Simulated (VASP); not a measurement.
These are r2SCAN meta-GGA, VASP's PBE PAW potentials (set 64) (plane waves; VASP) values and carry that method's errors.

VASP ran on this input.

**KPOINTS**
```
Automatic mesh
0
Gamma
7 7 1
0 0 0
```

**INCAR**
```
SYSTEM = Ca(100) slab
PREC = Normal
ENCUT = 400
EDIFF = 1E-5
NELM = 100
ALGO = Normal
LREAL = .FALSE.
LASPH = .TRUE.
ISMEAR = 1
SIGMA = 0.1
METAGGA = R2SCAN
LMIXTAU = .TRUE.
LWAVE = .TRUE.
LCHARG = .FALSE.
NELMIN = 4
LDIPOL = .TRUE.
IDIPOL = 3
DIPOL = 0.5 0.5 0.5
IBRION = 2
ISIF = 2
NSW = 50
EDIFFG = -0.03
```

### POSCAR
```
Ca(100) slab
1
    3.9404282420     0.0000000000     0.0000000000
    0.0000000000     3.9404282420    -0.0000000000
   -0.0000000000    -0.0000000000    26.1253395658
Ca
4
Direct
  0.0000000000   0.5000000000   0.3400230000
  0.5000000000   0.0000000000   0.4466740000
  0.0000000000   0.5000000000   0.5533260000
  0.5000000000   0.0000000000   0.6599770000
```

POTCAR, in this order: Ca_sv (PBE.64 set). Program: vasp_std.

Output

### OSZICAR
```
...
DAV:  91    -0.273229828073E+02   -0.87968E-02   -0.71038E-04   496   0.267E-01    0.115E-01
DAV:  92    -0.273242346545E+02   -0.12518E-02   -0.36667E-05   480   0.377E-02    0.112E-01
DAV:  93    -0.273192828067E+02    0.49518E-02   -0.78104E-05   520   0.802E-02    0.951E-02
DAV:  94    -0.273185760527E+02    0.70675E-03   -0.69646E-06   320   0.245E-02    0.855E-02
DAV:  95    -0.273167084510E+02    0.18676E-02   -0.21976E-05   360   0.460E-02    0.903E-02
DAV:  96    -0.273124582304E+02    0.42502E-02   -0.54452E-04   536   0.206E-01    0.468E-02
DAV:  97    -0.273099214098E+02    0.25368E-02   -0.15480E-04   544   0.116E-01    0.493E-02
DAV:  98    -0.272982781803E+02    0.11643E-01   -0.45383E-04   520   0.206E-01    0.538E-02
DAV:  99    -0.272915719227E+02    0.67063E-02   -0.22305E-04   568   0.137E-01    0.617E-02
DAV: 100    -0.272808629259E+02    0.10709E-01   -0.49347E-04   496   0.212E-01
   1 F= -.27280863E+02 E0= -.27281466E+02  d E =-.272809E+02
       N       E                     dE             d eps       ncg     rms          rms(c)
DAV:   1    -0.272666614541E+02    0.24910E-01   -0.21232E-01   480   0.357E+00    0.137E-01
DAV:   2    -0.272461248289E+02    0.20537E-01   -0.11317E-02   560   0.968E-01    0.754E-02
DAV:   3    -0.272433116376E+02    0.28132E-02   -0.46329E-03   512   0.604E-01    0.414E-02
DAV:   4    -0.272381570330E+02    0.51546E-02   -0.25422E-03   512   0.432E-01    0.211E-02
DAV:   5    -0.272304739372E+02    0.76831E-02   -0.70975E-04   528   0.189E-01    0.167E-02
DAV:   6    -0.272233295825E+02    0.71444E-02   -0.83087E-04   576   0.219E-01    0.149E-02
DAV:   7    -0.272136966522E+02    0.96329E-02   -0.10358E-03   512   0.228E-01    0.859E-03
DAV:   8    -0.272152149969E+02   -0.15183E-02   -0.23499E-04   560   0.119E-01    0.119E-02
DAV:   9    -0.271967467068E+02    0.18468E-01   -0.61768E-03   496   0.457E-01    0.794E-03
DAV:  10    -0.271975900416E+02   -0.84333E-03   -0.15599E-03   480   0.182E-01    0.929E-03
DAV:  11    -0.271966618126E+02    0.92823E-03   -0.10622E-03   480   0.162E-01    0.727E-03
DAV:  12    -0.271967497549E+02   -0.87942E-04   -0.81355E-05   472   0.325E-02    0.884E-03
DAV:  13    -0.271972479260E+02   -0.49817E-03   -0.10017E-04   456   0.777E-02    0.982E-03
DAV:  14    -0.272002108797E+02   -0.29630E-02   -0.47228E-04   408   0.122E-01    0.143E-02
DAV:  15    -0.271977384986E+02    0.24724E-02   -0.29291E-04   488   0.117E-01    0.176E-02
DAV:  16    -0.271976847040E+02    0.53795E-04   -0.85897E-06   416   0.161E-02    0.171E-02
DAV:  17    -0.271974895052E+02    0.19520E-03   -0.11501E-05   344   0.290E-02    0.174E-02
DAV:  18    -0.271970588967E+02    0.43061E-03   -0.13976E-04   320   0.712E-02    0.157E-02
DAV:  19    -0.271970210582E+02    0.37839E-04   -0.36503E-05   376   0.391E-02    0.151E-02
DAV:  20    -0.271968099516E+02    0.21111E-03   -0.33335E-05   336   0.341E-02    0.160E-02
DAV:  21    -0.271970111718E+02   -0.20122E-03   -0.17455E-05   320   0.270E-02    0.159E-02
DAV:  22    -0.271970487222E+02   -0.37550E-04   -0.16794E-06   344   0.111E-02    0.159E-02
DAV:  23    -0.271972463696E+02   -0.19765E-03   -0.50894E-05   320   0.392E-02    0.183E-02
DAV:  24    -0.271972447986E+02    0.15710E-05   -0.35968E-04   400   0.915E-02    0.139E-02
DAV:  25    -0.271970602880E+02    0.18451E-03   -0.60794E-05   320   0.419E-02    0.132E-02
DAV:  26    -0.271975105214E+02   -0.45023E-03   -0.91815E-04   400   0.116E-01    0.711E-03
DAV:  27    -0.271979396277E+02   -0.42911E-03   -0.26382E-04   352   0.779E-02    0.459E-03
DAV:  28    -0.271979031841E+02    0.36444E-04   -0.25655E-05   384   0.341E-02    0.520E-03
DAV:  29    -0.271979179080E+02   -0.14724E-04   -0.55818E-06   352   0.169E-02    0.523E-03
DAV:  30    -0.271979129267E+02    0.49813E-05   -0.16387E-06   344   0.127E-02
   2 F= -.27197913E+02 E0= -.27198388E+02  d E =0.829500E-01
       N       E                     dE             d eps       ncg     rms          rms(c)
DAV:   1    -0.271954454128E+02    0.24725E-02   -0.18953E+00   480   0.107E+01    0.314E-01
DAV:   2    -0.271995501266E+02   -0.41047E-02   -0.73404E-02   528   0.216E+00    0.119E-01
DAV:   3    -0.272003920573E+02   -0.84193E-03   -0.27692E-02   488   0.122E+00    0.647E-02
DAV:   4    -0.271977339085E+02    0.26581E-02   -0.49027E-03   584   0.377E-01    0.226E-02
DAV:   5    -0.271990157546E+02   -0.12818E-02   -0.13120E-03   536   0.182E-01    0.124E-02
DAV:   6    -0.272003148462E+02   -0.12991E-02   -0.16424E-03   480   0.162E-01    0.604E-03
DAV:   7    -0.272002888213E+02    0.26025E-04   -0.27044E-04   480   0.128E-01    0.288E-03
DAV:   8    -0.272003483626E+02   -0.59541E-04   -0.10967E-04   496   0.931E-02    0.172E-03
DAV:   9    -0.272003879236E+02   -0.39561E-04   -0.27380E-05   336   0.414E-02    0.107E-03
DAV:  10    -0.272004317224E+02   -0.43799E-04   -0.17350E-05   336   0.286E-02    0.454E-04
DAV:  11    -0.272004316238E+02    0.98605E-07   -0.73845E-06   376   0.197E-02
   3 F= -.27200432E+02 E0= -.27201011E+02  d E =0.804313E-01
       N       E                     dE             d eps       ncg     rms          rms(c)
DAV:   1    -0.271806618200E+02    0.19770E-01   -0.75832E+00   480   0.213E+01    0.628E-01
DAV:   2    -0.271841223755E+02   -0.34606E-02   -0.28200E-01   560   0.423E+00    0.242E-01
DAV:   3    -0.272001768624E+02   -0.16054E-01   -0.10668E-01   496   0.230E+00    0.124E-01
DAV:   4    -0.272100050387E+02   -0.98282E-02   -0.14908E-02   584   0.910E-01    0.522E-02
DAV:   5    -0.272008843557E+02    0.91207E-02   -0.82785E-03   520   0.535E-01    0.310E-02
DAV:   6    -0.272000522707E+02    0.83209E-03   -0.23523E-03   488   0.318E-01    0.147E-02
DAV:   7    -0.271998521297E+02    0.20014E-03   -0.72517E-04   656   0.151E-01    0.980E-03
DAV:   8    -0.271994199798E+02    0.43215E-03   -0.27767E-04   496   0.118E-01    0.579E-03
DAV:   9    -0.271996151972E+02   -0.19522E-03   -0.12465E-04   472   0.973E-02    0.233E-03
DAV:  10    -0.271996947589E+02   -0.79562E-04   -0.96497E-05   432   0.897E-02    0.155E-03
DAV:  11    -0.271997517444E+02   -0.56986E-04   -0.25792E-05   384   0.361E-02    0.126E-03
DAV:  12    -0.271997644797E+02   -0.12735E-04   -0.97439E-06   320   0.227E-02    0.122E-03
DAV:  13    -0.271998282180E+02   -0.63738E-04   -0.17794E-05   320   0.315E-02    0.102E-03
DAV:  14    -0.271998582708E+02   -0.30053E-04   -0.11209E-05   320   0.278E-02    0.731E-04
DAV:  15    -0.271998930657E+02   -0.34795E-04   -0.97563E-06   320   0.247E-02    0.449E-04
DAV:  16    -0.271999047918E+02   -0.11726E-04   -0.43606E-06   312   0.189E-02    0.346E-04
DAV:  17    -0.271999203894E+02   -0.15598E-04   -0.39700E-06   312   0.140E-02    0.365E-04
DAV:  18    -0.271999195447E+02    0.84464E-06   -0.33166E-06   312   0.149E-02
   4 F= -.27199920E+02 E0= -.27200644E+02  d E =0.809434E-01
       N       E                     dE             d eps       ncg     rms          rms(c)
DAV:   1    -0.271945264429E+02    0.53939E-02   -0.24887E+00   480   0.122E+01    0.360E-01
DAV:   2    -0.272133564823E+02   -0.18830E-01   -0.93808E-02   520   0.251E+00    0.133E-01
DAV:   3    -0.272025312332E+02    0.10825E-01   -0.32899E-02   504   0.145E+00    0.723E-02
DAV:   4    -0.271984901115E+02    0.40411E-02   -0.77858E-03   504   0.481E-01    0.250E-02
DAV:   5    -0.272000209317E+02   -0.15308E-02   -0.14847E-03   720   0.203E-01    0.124E-02
DAV:   6    -0.272007460477E+02   -0.72512E-03   -0.32616E-04   520   0.111E-01    0.717E-03
DAV:   7    -0.272009271615E+02   -0.18111E-03   -0.19739E-04   448   0.830E-02    0.359E-03
DAV:   8    -0.272009933794E+02   -0.66218E-04   -0.71324E-05   440   0.611E-02    0.216E-03
DAV:   9    -0.272009755421E+02    0.17837E-04   -0.18745E-05   360   0.341E-02    0.143E-03
DAV:  10    -0.272010059618E+02   -0.30420E-04   -0.62700E-06   320   0.171E-02    0.864E-04
DAV:  11    -0.272010276194E+02   -0.21658E-04   -0.77819E-06   312   0.191E-02    0.620E-04
DAV:  12    -0.272010346196E+02   -0.70002E-05   -0.29628E-06   312   0.139E-02
   5 F= -.27201035E+02 E0= -.27201686E+02  d E =0.798283E-01
```

**OUTCAR**
```
------------------------ aborting loop because EDIFF is reached ----------------------------------------
  FORCE on cell =-STRESS in cart. coord.  units (eV):
  Direction    XX          YY          ZZ          XY          YZ          ZX
  --------------------------------------------------------------------------------------
  Total       -0.7931215     -0.7931215     -0.3410299      0.0000000      0.0000000      0.0000000
  in kB       -3.1325751     -3.1325751     -1.3469586      0.0000000      0.0000000      0.0000000
  external PRESSURE =      -2.5373696 kB  Pullay stress =       0.0000000 kB
  volume of cell :      405.65
      direct lattice vectors                 reciprocal lattice vectors
     3.940428242  0.000000000  0.000000000     0.253779523  0.000000000  0.000000000
     0.000000000  3.940428242  0.000000000     0.000000000  0.253779523  0.000000000
     0.000000000  0.000000000 26.125339566     0.000000000  0.000000000  0.038277014
 POSITION                                       TOTAL-FORCE (eV/Angst)
 -----------------------------------------------------------------------------------
      0.00000      1.97021      8.89543        -0.000000     -0.000000      0.029134
      1.97021      0.00000     11.63837         0.000000     -0.000000      0.012831
      0.00000      1.97021     14.48697        -0.000000      0.000000     -0.012831
      1.97021      0.00000     17.22991        -0.000000      0.000000     -0.029134
 -----------------------------------------------------------------------------------
    total drift:                               -0.000000     -0.000000      0.000000
  FREE ENERGIE OF THE ION-ELECTRON SYSTEM (eV)
  ---------------------------------------------------
  free  energy   TOTEN  =       -27.2010346196 eV

  energy  without entropy=      -27.2029895474  energy(sigma->0) =      -27.20168626

 reached required accuracy - stopping structural energy minimisation
```
(Selected blocks of OUTCAR.)

### CONTCAR
```
Ca(100) slab
   1.00000000000000
     3.9404282419999999    0.0000000000000000    0.0000000000000000
     0.0000000000000000    3.9404282419999999    0.0000000000000000
     0.0000000000000000    0.0000000000000000   26.1253395658000009
  Ca
     4
Direct
     0.0000000000000000    0.5000000000000000    0.3404906023538815
     0.5000000000000000    0.0000000000000000    0.4454821860699158
     0.0000000000000000    0.5000000000000000    0.5545178139300841
     0.5000000000000000    0.0000000000000000    0.6595093976461186
```

The cell is a thin slab with vacuum, built from Ca (fcc): (100) face. The first ionic step stopped at NELM = 100 before reaching self-consistency, so its energy is not reliable, and the rise in energy after it is not an effect of the relaxation. The later steps reached EDIFF.
